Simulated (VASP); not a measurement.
Input:

```
CELL_PARAMETERS angstrom
      1.92249    -3.32985     0.00000
      1.92249     3.32985     0.00000
      0.00000     0.00000     6.29915
ATOMIC_POSITIONS crystal
  Zn 0.66667 0.33333 0.50012
  Zn 0.33333 0.66667 0.00012
  S  0.66667 0.33333 0.87488
  S  0.33333 0.66667 0.37488
```

Level of theory: PBE GGA, VASP's PBE PAW potentials (set 64) (plane waves; VASP 6.6.1). Run with 480 eV cut-off, 6×6×4 Γ-centred mesh, Gaussian smearing of 0.050 eV, potentials Zn S.

Each relaxation starts from this cell, which is itself still under about 0.2 GPa at these settings, so the changes below are slightly smaller than from zero pressure. Other phases were not tried.

The cell is relaxed at 1 GPa. What happens?

The volume per atom goes from 20.16 to 19.94 Å³ (-1.1 %), and the cell becomes a = b = 3.8306 Å, c = 6.2769 Å, α = β = 90.00°, γ = 120.00°, space group P6_3mc. The gap on the mesh goes from 2.09 to 2.14 eV.

The cell is relaxed at 30 GPa. What happens?

The volume per atom goes from 20.16 to 15.74 Å³ (-21.9 %), and the cell becomes a = b = 3.518 Å, c = 5.873 Å, α = β = 90.00°, γ = 120.00°, space group P6_3mc. The gap on the mesh goes from 2.09 to 3.17 eV.

Failed runs are left out, and for metals the shear rows, which the mesh's noise covers.

The compound is ZnS in the wurtzite structure, the high-temperature form.
